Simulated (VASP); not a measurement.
Set up this calculation in VASP 6.6.1, as the native input.

| Property | Result |
| --- | --- |
| Task | electric field gradients |
| Functional | PBEsol |
| Potentials or basis | VASP PAW PBE potentials, release 64 (Hf_pv, Ru_pv) |
| Cutoff | 520 eV |
| k mesh | 11 × 11 × 11 |
| Occupations | fermi-dirac, width 0.05 eV |
| Spin | no spin polarisation |
| Dipole correction | no |
| Further INCAR settings | ALGO = Normal; EDIFF = 1e-08; NBANDS = 19 |

The structure of HfRu lies in POSCAR:

```
HfRu
1.0
    3.2330000000      0.0000000000      0.0000000000
    0.0000000000      3.2330000000      0.0000000000
    0.0000000000      0.0000000000      3.2330000000
Hf Ru
1 1
Direct
    0.0000000000      0.0000000000      0.0000000000
    0.5000000000      0.5000000000      0.5000000000
```

One way to write it, as run:

INCAR

```
ALGO = Normal ; EDIFF = 1E-8
ENCUT = 520 ; GGA = PS
ISIF = 2 ; ISMEAR = -1
LASPH = T ; LCHARG = F
LEFG = T ; LREAL = F
LWAVE = F ; NBANDS = 19
NELM = 80 ; PREC = Accurate
SIGMA = 0.05
```

KPOINTS

```
k-points
0
Gamma
  11 11 11
```

Potentials or basis: VASP PAW PBE potentials, release 64 (Hf_pv, Ru_pv).

Command:

```bash
$ cat potpaw_PBE.64/Hf_pv/POTCAR potpaw_PBE.64/Ru_pv/POTCAR > POTCAR
$ mpirun -np 1 vasp_std > vasp.out
```

It gave:

```yaml
Pressure: -5.5 GPa
Band_gap_on_the_k_mesh: zero (bands 12 and 13 overlap by 1.24 eV)
Largest_electric_field_gradient_by_atom: zero within the noise of the run
```

Caveat: the cell stands under tension; the PAW data sets were made with another functional, which shifts forces and pressure a little; spin-orbit coupling is left out, which moves the levels of the heavy elements.

Wall time 40 s on 1 thread of Intel Xeon 8259CL (shared host), peak memory 0.16 GiB.
